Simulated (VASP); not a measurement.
A periodic (110) film of InP (zinc blende) without vacuum (a strained bulk cell), under uniaxial in-plane strain along [001]. The other in-plane axis is held fixed, normal axis and ions are relaxed with LDA. Gaps from LDA in VASP (PAW), over mesh and path in the film cell's folded zone.

Unless said otherwise, spin-orbit coupling is left out, though it shifts the bands of the heavy elements here.

```tsv
strain (%)	gap (eV)
-1	0.583
+1	0.543
```

**Question.** Take the line through the two rows and predict the gap at +2 %.

**Answer.** The slope is -0.020 eV per cent, which gives 0.563 + (-0.020)(+2) = 0.52 eV. The run gave 0.48 eV, below the line. Strain of either sign splits the threefold valence-band top of zinc blende, so the gap has a kink at zero strain, and a line drawn across it doesn't give the slope on either side.

Runs of the series that failed, ran out of time, didn't relax or are held back are left out.

The compound is InP in the zinc blende structure.
